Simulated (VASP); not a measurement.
An input for Quantum ESPRESSO's pw.x (written as the equivalent of a VASP run, and not itself run):

```
&CONTROL
  calculation = 'scf'
  pseudo_dir = './pseudo'
  outdir = './out'
  tprnfor = .true.
  tstress = .true.
/
&SYSTEM
  ibrav = 0
  nat = 5
  ntyp = 3
  ecutwfc = 84
  occupations = 'smearing'
  smearing = 'fermi-dirac'
  degauss = 0.000735
  input_dft = 'pbesol'
/
&ELECTRONS
  conv_thr = 7.3e-08
  electron_maxstep = 100
/
ATOMIC_SPECIES
  Ti 47.867 Ti.upf
  Pb 207.200 Pb.upf
  O 15.999 O.upf
CELL_PARAMETERS angstrom
     3.9700000    0.0000000    0.0000000
     0.0000000    3.9700000    0.0000000
     0.0000000    0.0000000    3.9700000
ATOMIC_POSITIONS crystal
  Ti   0.5000000  0.5000000  0.5000000
  Pb   0.0000000  0.0000000  0.0000000
  O    0.5000000  0.0000000  0.5000000
  O    0.0000000  0.5000000  0.5000000
  O    0.5000000  0.5000000  0.0000000
K_POINTS automatic
  4 4 4 0 0 0
```

Task: Translate this input to VASP (INCAR, KPOINTS, POSCAR, choice of POTCAR).

Result: One answer among several that fit: 
### POSCAR
```
PbTiO3
7.940
  0.5000000000   0.0000000000   0.0000000000
  0.0000000000   0.5000000000   0.0000000000
  0.0000000000   0.0000000000   0.5000000000
Ti Pb O
1 1 3
direct
  0.5000000000   0.5000000000   0.5000000000
  0.0000000000   0.0000000000   0.0000000000
  0.5000000000   0.0000000000   0.5000000000
  0.0000000000   0.5000000000   0.5000000000
  0.5000000000   0.5000000000   0.0000000000
```

File KPOINTS:
```
Automatic mesh
0
Gamma
4 4 4
0 0 0
```

**INCAR**
```
! general
SYSTEM   =  PbTiO3
PREC     =  Accurate
ENCUT    =  400
LREAL    =  .False.   ! projection in real space or not
LASPH    =  .True.

! electronic loop
EDIFF    =  1E-6
NELM     =  100
ALGO     =  Normal   ! blocked Davidson
LMAXMIX  =  4

! smearing
ISMEAR   =  -1   ! Fermi-Dirac
SIGMA    =  0.01

! functional
GGA      =  PS

! ions
ISIF     =  2   ! forces and stress, cell fixed

! output
LWAVE    =  .False.
LCHARG   =  .False.
```

POTCAR, in this order: Ti_sv Pb_d O (PBE.64 set). Program: vasp_std.

What does not carry over: the potentials are each code's own (VASP's PAW set, PseudoDojo norm-conserving files in pw.x), so ENCUT and ecutwfc are chosen apart and not converted; conv_thr bounds pw.x's estimated SCF error, while EDIFF bounds the energy change between steps.

The structure is a typed PbTiO3 crystal (Pm-3m). The cell was not relaxed at this level.
